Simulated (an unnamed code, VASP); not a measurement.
**Hf4C (C/Hf(0001)) in two plane-wave programs**

Aim: how closely do two programs agree when they are given the same cell, functional and k mesh? The cell is taken from a series of runs on this material, whose earlier steps may have relaxed, scaled, displaced or heated it; both programs get it as it stands.

Main program and level: unnamed code; plane waves, with VASP 6.6.1 beside it; single point at PBE.

**1. The starting structure**

The cell holds 5 atoms: 4 Hf and 1 C. Cell: a = 3.200 Å, b = 3.200 Å, c = 27.359 Å, α = 90.0°, β = 90.0°, γ = 60.0°. Vacuum lies along c.

**2. The unnamed code: relaxation, PBE**

The unnamed code runs on its default PAW (the set named soft_2) files.

This run makes the geometry at which the two programs are then compared.

Input file input.yaml:

```yaml
crystal:
  lattice:
    - [3.2, 0.0, 0.0]
    - [1.6, 2.7712812921, 0.0]
    - [0.0, 0.0, 27.3586529855]
  atoms:
    - { symbol: Hf, position: [0.6666666667, 0.6666666667, 0.3289635643] }
    - { symbol: Hf, position: [0.0, 0.0, 0.4214827391] }
    - { symbol: Hf, position: [0.6666666667, 0.6666666667, 0.5179643955] }
    - { symbol: Hf, position: [0.0, 0.0, 0.6049353542] }
    - { symbol: C, position: [0.3333333333, 0.3333333333, 0.6710364357] }
kpoints:
  mp_grid: { grid: [12, 12, 1] }
hamiltonian:
  xc: pbe
scf:
  occupations: { method: fermi_dirac, width: 0.1 }
  convergence: { dr2_threshold: 1.0e-08 }
efield:
  axis: 3
  dipole_correction: true
  ramp_position: 0.97
  ramp_width: 0.06
relax:
  f_tol: 0.02
  max_steps: 60
  constraints: [{ sites: [0, 1] }]
output:
  write_potential: true
  write_density: true
  volumetric_format: npy
```

Started as:

```sh
> dft run input.yaml --threads 8 --pin off --max-ram 16384MiB --backend cpu --events-out ev --progress --plain --runs-dir out
```

Numbers of over 12 decimals in the logs are rounded to 6 here.

The program printed:

```text
Engine: dft, aarch64-unknown-linux-gnu
Pseudopotentials: kind: paw
Pseudopotential: Hf, paw, valence charge 26, recommended cutoff 420 eV (normal), Hf.paw
Pseudopotential: C, paw, valence charge 4, recommended cutoff 420 eV (normal), C.paw
Functional definition: PBE
  parameter kappa = 0.804
  parameter beta = 0.066725
  exchange = pbe_x(kappa = kappa, mu = beta*pi^2/3)
  correlation = pbe_c(beta = beta)
Crystal: 5 atoms, lattice volume = 242.619 Å³
Basis set: ecut = 420 eV, 4807 PW (Γ), exchange–correlation on 48×48×384 points (8 copies of the dense FFT grid, shifted against one another)
Bands: 65, of which v1, the nominal top of the filled ones, is band 54 counted from 1 (53 counted from 0)
Symmetry: 6 space group operations
Space group: P3m1 (ITA 156), of the structure as read, at distance tolerance 6.2e-5 Å
k-points: 19 of 144 (time reversal used)
Non-local potential: Hf, projectors of the file, l = 0: 3, l = 1: 2, l = 2: 2, l = 3: 3
Non-local potential: C, projectors of the file, l = 0: 2, l = 1: 2, l = 2: 1
PAW form: soft (Blöchl's): semilocal exchange-correlation on the pseudo side does not see the compensation charge
PAW one-centre angular grid: Hf, 590 points (default); XC on 64 Gauss nodes
PAW one-centre angular grid: C, 110 points (default); XC on 64 Gauss nodes
Initial density: superposition of atomic densities (neutral atoms: chi_scale 0, normalization atom), corrected by the library's trained network
Initial wavefunctions: pseudopotential atomic-orbital guess
Functional: x = pbe(κ = 0.804, μ = 0.219515), c = pbe(β = 0.066725)
SCF iter   1: F=—  HF=-63130.971465 eV  |F-HF|=—  |Δ(HF+E_count)|=         —  Δρ=7.38e-3  dr2=2.23e0  ethr=1.77e-3  p=-0.152 e·Å  D=-1.13e-1 V/Å  ΔV_dip=3.10 eV  dr2_dipole=1.07e-4  V_vac-E_F(+/−)=7.53/4.43 eV  ⟨swp⟩=6.3  Hψ=4111  notcnv=0  defer=2
efield: sawtooth ramp at fractional position 0.9700 (set: `efield.ramp_position`, or a place that a band, a saddle search or an elastic batch's reference lends), width 0.0600; the density the first Hamiltonian is built on has a dipole p = -0.152 e·Å; the dipole correction subtracts the counter field D = -1.13e-1 V/Å, which shifts the + side's vacuum level by +3.10 eV against the − side's; the planar-averaged density in the ramp window peaks in size at 2.6e-5 e/Å³
preconditioner: auto → LDOS  [metal: Δε(μ)=0.004 eV  Ē_g=16.510 eV  σ=0.100 eV  W_gap=0.01  n_scr=62 (ndim 8)  ℏωp=23.8 eV  f_vac=0.545  D(μ)=6.51/eV (n_scr^D=18)  β→1.0]
SCF iter   2: F=—  HF=-63130.915535 eV  |F-HF|=—  |Δ(HF+E_count)|=   5.59e-2  Δρ=2.62e-3  dr2=6.57e-2  ethr=1.77e-3  p=-0.126 e·Å  D=-9.36e-2 V/Å  ΔV_dip=2.56 eV  dr2_dipole=2.84e-2  V_vac-E_F(+/−)=6.90/4.34 eV  ⟨swp⟩=2.0  Hψ=1531  notcnv=0  defer=2
SCF iter   3: F=—  HF=-63130.911459 eV  |F-HF|=—  |Δ(HF+E_count)|=   4.08e-3  Δρ=1.11e-3  dr2=1.34e-2  ethr=6.09e-5  p=-0.125 e·Å  D=-9.31e-2 V/Å  ΔV_dip=2.55 eV  dr2_dipole=3.45e-4  V_vac-E_F(+/−)=6.92/4.37 eV  ⟨swp⟩=2.0  Hψ=2388  notcnv=0  defer=2
SCF iter   4: F=—  HF=-63130.910534 eV  |F-HF|=—  |Δ(HF+E_count)|=   9.25e-4  Δρ=3.05e-4  dr2=1.59e-3  ethr=1.24e-5  p=-0.124 e·Å  D=-9.22e-2 V/Å  ΔV_dip=2.52 eV  dr2_dipole=6.62e-8  V_vac-E_F(+/−)=6.88/4.36 eV  ⟨swp⟩=2.0  Hψ=1476  notcnv=0  defer=2
SCF iter   5: F=—  HF=-63130.910594 eV  |F-HF|=—  |Δ(HF+E_count)|=   6.06e-5  Δρ=8.74e-5  dr2=1.02e-4  ethr=1.48e-6  p=-0.122 e·Å  D=-9.13e-2 V/Å  ΔV_dip=2.50 eV  dr2_dipole=1.04e-5  V_vac-E_F(+/−)=6.86/4.36 eV  ⟨swp⟩=2.0  Hψ=1530  notcnv=0  defer=2
SCF iter   6: F=—  HF=-63130.910615 eV  |F-HF|=—  |Δ(HF+E_count)|=   2.07e-5  Δρ=3.34e-5  dr2=6.78e-6  ethr=9.40e-8  p=-0.122 e·Å  D=-9.12e-2 V/Å  ΔV_dip=2.50 eV  dr2_dipole=1.01e-6  V_vac-E_F(+/−)=6.86/4.36 eV  ⟨swp⟩=2.0  Hψ=1719  notcnv=0  defer=2
SCF iter   7: F=—  HF=-63130.910643 eV  |F-HF|=—  |Δ(HF+E_count)|=   2.82e-5  Δρ=1.85e-5  dr2=1.78e-6  ethr=6.27e-9  p=-0.122 e·Å  D=-9.11e-2 V/Å  ΔV_dip=2.49 eV  dr2_dipole=5.50e-8  V_vac-E_F(+/−)=6.86/4.36 eV  ⟨swp⟩=2.2  Hψ=2334  notcnv=0  defer=2
SCF iter   8: F=—  HF=-63130.910643 eV  |F-HF|=—  |Δ(HF+E_count)|=   2.74e-7  Δρ=6.01e-6  dr2=2.77e-7  ethr=1.65e-9  p=-0.122 e·Å  D=-9.11e-2 V/Å  ΔV_dip=2.49 eV  dr2_dipole=8.84e-8  V_vac-E_F(+/−)=6.86/4.36 eV  ⟨swp⟩=2.0  Hψ=2213  notcnv=0  defer=2
SCF iter   9: F=—  HF=-63130.910644 eV  |F-HF|=—  |Δ(HF+E_count)|=   4.86e-8  Δρ=2.23e-6  dr2=2.26e-8  ethr=2.57e-10  p=-0.122 e·Å  D=-9.11e-2 V/Å  ΔV_dip=2.49 eV  dr2_dipole=9.80e-9  V_vac-E_F(+/−)=6.86/4.36 eV  ⟨swp⟩=2.0  Hψ=2250  notcnv=0  defer=2
SCF iter  10: F=-63130.910644 eV  HF=-63130.910644 eV  |F-HF|=1.40e-8  |Δ(HF+E_count)|=   4.05e-8  Δρ=9.88e-7  dr2=4.39e-9  ethr=1.00e-12  p=-0.122 e·Å  D=-9.11e-2 V/Å  ΔV_dip=2.49 eV  dr2_dipole=9.80e-12  V_vac-E_F(+/−)=6.86/4.36 eV  ⟨swp⟩=14.9  Hψ=16469  notcnv=4
[...]
preconditioner: auto → LDOS  [metal: Δε(μ)=0.005 eV  Ē_g=16.594 eV  σ=0.100 eV  W_gap=0.01  n_scr=62 (ndim 8)  ℏωp=23.8 eV  f_vac=0.562  D(μ)=6.93/eV (n_scr^D=24)  β→1.0]
SCF iter   2: F=—  HF=-63133.286692 eV  |F-HF|=—  |Δ(HF+E_count)|=   7.04e-5  Δρ=1.45e-4  dr2=1.74e-4  ethr=1.12e-6  p=-0.110 e·Å  D=-8.23e-2 V/Å  ΔV_dip=2.25 eV  dr2_dipole=8.24e-6  V_vac-E_F(+/−)=6.56/4.31 eV  ⟨swp⟩=2.0  Hψ=1566  notcnv=0  defer=10
SCF iter   3: F=—  HF=-63133.286690 eV  |F-HF|=—  |Δ(HF+E_count)|=   1.73e-6  Δρ=6.83e-5  dr2=3.18e-5  ethr=1.61e-7  p=-0.110 e·Å  D=-8.23e-2 V/Å  ΔV_dip=2.25 eV  dr2_dipole=1.68e-6  V_vac-E_F(+/−)=6.56/4.31 eV  ⟨swp⟩=2.0  Hψ=2101  notcnv=0  defer=10
SCF iter   4: F=—  HF=-63133.286686 eV  |F-HF|=—  |Δ(HF+E_count)|=   4.48e-6  Δρ=2.29e-5  dr2=3.91e-6  ethr=2.94e-8  p=-0.110 e·Å  D=-8.23e-2 V/Å  ΔV_dip=2.25 eV  dr2_dipole=3.02e-8  V_vac-E_F(+/−)=6.56/4.31 eV  ⟨swp⟩=2.0  Hψ=1994  notcnv=0  defer=10
SCF iter   5: F=—  HF=-63133.286672 eV  |F-HF|=—  |Δ(HF+E_count)|=   1.39e-5  Δρ=1.02e-5  dr2=3.72e-7  ethr=3.62e-9  p=-0.110 e·Å  D=-8.23e-2 V/Å  ΔV_dip=2.25 eV  dr2_dipole=9.05e-8  V_vac-E_F(+/−)=6.56/4.31 eV  ⟨swp⟩=2.2  Hψ=2050  notcnv=0  defer=10
SCF iter   6: F=—  HF=-63133.286672 eV  |F-HF|=—  |Δ(HF+E_count)|=   2.14e-7  Δρ=5.07e-6  dr2=9.90e-8  ethr=3.45e-10  p=-0.110 e·Å  D=-8.23e-2 V/Å  ΔV_dip=2.25 eV  dr2_dipole=3.53e-9  V_vac-E_F(+/−)=6.56/4.31 eV  ⟨swp⟩=2.9  Hψ=2091  notcnv=0  defer=10
SCF iter   7: F=-63133.286672 eV  HF=-63133.286672 eV  |F-HF|=2.75e-8  |Δ(HF+E_count)|=   1.52e-7  Δρ=1.42e-6  dr2=6.51e-9  ethr=9.26e-12  p=-0.110 e·Å  D=-8.23e-2 V/Å  ΔV_dip=2.25 eV  dr2_dipole=9.16e-10  V_vac-E_F(+/−)=6.56/4.31 eV  ⟨swp⟩=10.0  Hψ=10251  notcnv=0
SCF 7 converged in 7 iterations: F = -63133.286672 eV  dr2 = 6.51e-9
relax step   7: F+E_penalty+E_count = -63133.28667229 eV  Δ(F+E_penalty+E_count) = -7.551e-5 eV  max|allowed force component| = 5.938e-4 eV/Å  Δτ_max = 0.0050 Å  (7 SCF iters, accepted)
NSCF: frozen V_eff on 19 k-points
the band table was solved once a step of the walk had ended and its energy, with any forces and stress, was formed, with the checks that follow a solve (5561 applications of the Hamiltonian). They found nothing against the state; the energy, forces and stress were not computed again (output.eigenvalues in the input reference)
WARN: The input density's exchange-correlation potential varies sharply where the density is thin. Do not read a vacuum level from v_tot or v_xc, or from such a field of the output density. On a cell that repeats whose density bears no net charge and no dipole along the vacuum's axis use v_es (v_loc + v_h of the components); under efield.dipole_correction with no amplitude use v_es + v_field, which holds any external [...]
SCF converged after 7 iterations
Free energy (F): -63133.286672 eV
Harris-Foulkes:  -63133.286672 eV  (|F-HF|=2.75e-8)
Internal energy: -63133.066093 eV  (E = F + TS)
E sigma→0 (E₀):  -63133.176383 eV
Entropy (-TS):   -0.220580 eV (-44.116 meV/atom)
Fermi energy:    4.166946 eV
Dipole field:    D = -0.082331 V/Å  (p = -0.110389 e·Å, saw-weighted, corrected)
Work function:   Φ+ = 6.5644 eV   Φ− = 4.3120 eV
Levels:          The Fermi level and band energies are counted from a zero that moves with the ramp; work functions are not
--- Per-component energies (eV) ---
  E_band       = -1451.091135
  E_kinetic    = 1787.102330
  E_local      = -226879.574739  (includes V_loc(G=0)·N_el)
  E_nonlocal   = -4947.920173
  E_hartree    = 112019.835258
  E_xc         = -1247.785244
  E_vxc        = -1123.205411  (∫ρ·V_xc dr)
  E_paw        = -27811.364626  (= ΣΔE_a)
  E_vpaw       = 5678.535529  (= ΣTr[D̂ρ^β])
  E_aug_tail   = 0.000000  (compensation charges beyond the density's cutoff)
  E_efield     = 0.004544  (sawtooth field / dipole correction)
  E_vefield    = -5.699891  (∫n·V_field dr)
  E_ewald      = 83946.636557
  E_smearing   = -0.220580  (= −TS)
  E_closure    = -0.000000  (closes the sum)
  Σ components = -63133.286672   (vs F -63133.286672, Δ=0.00e0)
--- Forces (eV/Å), atoms counted from 1 ---
  atom   1  Hf     0.00000000     0.00000000     0.38891293
  atom   2  Hf     0.00000000    -0.00000000    -0.38880521
  atom   3  Hf     0.00000000     0.00000000    -0.00059375
  atom   4  Hf     0.00000000     0.00000000     0.00010448
  atom   5  C      0.00000000    -0.00000000     0.00042653
  max |Σ_I F_I| component: 4.50e-5 eV/Å
--- Band table (eV; the first three rows and the last of 19) ---
  k-point 0: bands = [... 50 lower, 2.7188, 3.5994, 4.1698, 4.7195, 5.3760, 5.3913, 5.3913, 5.4824, ... 7 higher]
  k-point 1: bands = [... 50 lower, 2.8294, 3.6805, 4.1922, 4.4956, 5.0464, 5.3376, 5.4696, 5.5655, ... 7 higher]
  k-point 2: bands = [... 50 lower, 3.1209, 3.6215, 3.9501, 4.2805, 4.4859, 5.0167, 5.4134, 5.8309, ... 7 higher]
  k-point 18: bands = [... 50 lower, 2.9665, 3.2093, 3.2391, 4.1405, 4.3528, 4.5008, 4.7121, 4.7551, ... 7 higher]
--- Relaxed structure (7 steps of the walk, 7 accepted, 0 SCFs on fresh bases) ---
  F+E_penalty+E_count = -63133.28667229 eV   max|allowed force component| = 5.938e-4 eV/Å
  atoms:
    - { symbol: Hf, position: [0.666667, 0.666667, 0.3289635643] }
    - { symbol: Hf, position: [-1.8503717077624465e-17, -1.850371707762447e-17, 0.421483] }
    - { symbol: Hf, position: [0.666667, 0.666667, 0.512614] }
    - { symbol: Hf, position: [-5.6457692837617565e-18, -1.850371707762446e-17, 0.616667] }
    - { symbol: C, position: [0.333333, 0.333333, 0.648135] }
```

The job ended after 28 s (8 threads of Arm Neoverse V2, shared host; peak memory 1 GiB).

**3. VASP: single point, PBE**

The same cell, functional, mesh and smearing now go to VASP, with its own data sets and cutoff.

Lines of VASP's logs that name or quote its potential files are left out.

Input file INCAR:

```
SYSTEM = Hf4C
PREC = Accurate
ENCUT = 520
EDIFF = 1E-06
NELM = 120
ISMEAR = -1
SIGMA = 0.1
LREAL = .FALSE.
ALGO = Normal
GGA = PE
NBANDS = 28
LASPH = .TRUE.
LORBIT = 11
LWAVE = .FALSE.
LCHARG = .FALSE.
ISIF = 2
LDIPOL = .TRUE.
IDIPOL = 3
DIPOL = 0.5 0.5 0.511
LVHAR = .TRUE.
GGA_COMPAT = .FALSE.
NELMDL = -8
KPAR = 4
```

Input file POSCAR:

```
Hf4C
1.0
    3.2000000000      0.0000000000      0.0000000000
    1.6000000000      2.7712812921      0.0000000000
    0.0000000000      0.0000000000     27.3586529855
Hf C
4 1
Direct
    0.6666667443      0.6666665112      0.3289635643
    0.0000000777      0.9999998446      0.4214827392
    0.6666667443      0.6666665112      0.5179643898
    0.0000000777      0.9999998446      0.6049353383
    0.3333334110      0.3333331779      0.6710364363
```

Input file KPOINTS:

```
Automatic mesh
0
Gamma
12 12 1
0 0 0
```

PAW data sets: Hf_pv and C (PBE family, release 64).

Started as:

```sh
> mpirun -np 4 vasp_std
```

The program printed:

```text
[banner, memory and clock lines left out]
running    4 mpi-ranks, on    1 nodes
 distrk:  each k-point on    1 cores,    4 groups
 distr:  one band on    1 cores,    1 groups

 POSCAR found type information on POSCAR HfC
 POSCAR found :  2 types and       5 ions
 LDA part: xc-table for (Slater+PW92), standard interpolation
 POSCAR, INCAR and KPOINTS ok, starting setup
 FFT: planning ... GRIDC
 FFT: planning ... GRID_SOFT
 FFT: planning ... GRID
 WAVECAR not read
 entering main loop
       N       E                     dE             d eps       ncg     rms          rms(c)
DAV:   1     0.162129817894E+03    0.16213E+03   -0.24070E+04  1440   0.131E+03
DAV:   2    -0.336017348327E+02   -0.19573E+03   -0.19231E+03  1328   0.285E+02
DAV:   3    -0.460395839776E+02   -0.12438E+02   -0.11706E+02  1336   0.519E+01
DAV:   4    -0.468817553658E+02   -0.84217E+00   -0.82028E+00  1608   0.110E+01
DAV:   5    -0.469010221469E+02   -0.19267E-01   -0.19114E-01  1508   0.160E+00
DAV:   6    -0.469018957608E+02   -0.87361E-03   -0.87212E-03  1584   0.295E-01
DAV:   7    -0.469019264167E+02   -0.30656E-04   -0.30639E-04  1508   0.552E-02
DAV:   8    -0.469019286155E+02   -0.21988E-05   -0.21979E-05  1488   0.122E-02    0.881E+01
DAV:   9    -0.182392168928E+03   -0.13549E+03   -0.12023E+03  1748   0.102E+02    0.112E+02
DAV:  10    -0.105761729143E+03    0.76630E+02   -0.29085E+03  1756   0.650E+01    0.583E+01
DAV:  11    -0.543654173444E+02    0.51396E+02   -0.61088E+02  1612   0.643E+01    0.433E+01
DAV:  12    -0.657404844430E+02   -0.11375E+02   -0.33806E+02  1728   0.380E+01    0.321E+01
DAV:  13    -0.449176985114E+02    0.20823E+02   -0.89947E+01  1628   0.256E+01    0.274E+01
DAV:  14    -0.457672930418E+02   -0.84959E+00   -0.22952E+01  1472   0.113E+01    0.262E+01
[...]
DAV:  64    -0.434662302930E+02    0.14926E-04   -0.37177E-05  1464   0.264E-02    0.154E-01
DAV:  65    -0.434662390064E+02   -0.87134E-05   -0.13033E-05  1232   0.216E-02    0.948E-02
DAV:  66    -0.434662480454E+02   -0.90390E-05   -0.88803E-06  1248   0.179E-02    0.621E-02
DAV:  67    -0.434662638651E+02   -0.15820E-04   -0.12514E-05  1384   0.207E-02    0.159E-02
DAV:  68    -0.434662682119E+02   -0.43469E-05   -0.29069E-06   864   0.744E-03    0.484E-03
DAV:  69    -0.434662705096E+02   -0.22977E-05   -0.71679E-07   700   0.428E-03    0.673E-03
DAV:  70    -0.434662727266E+02   -0.22170E-05   -0.25738E-07   668   0.289E-03    0.559E-03
DAV:  71    -0.434662735059E+02   -0.77931E-06   -0.10749E-07   604   0.204E-03
   1 F= -.43466274E+02 E0= -.43359891E+02  d E =-.212766E+00
```

(Continued in part 2 of 2.)

[Lines on the potential files, build, host, timing and source positions are cut from VASP's logs without a mark.]

[Logs are printed without paths, hosts, clocks, repeated set-up lines and the standing remarks that a program may print on its own settings, such as how far it seeks lower states.]

[Hosts, paths, dates, database ids (printed as entryN), source tags and the programs' standing remarks are cut or masked in the printed files.]
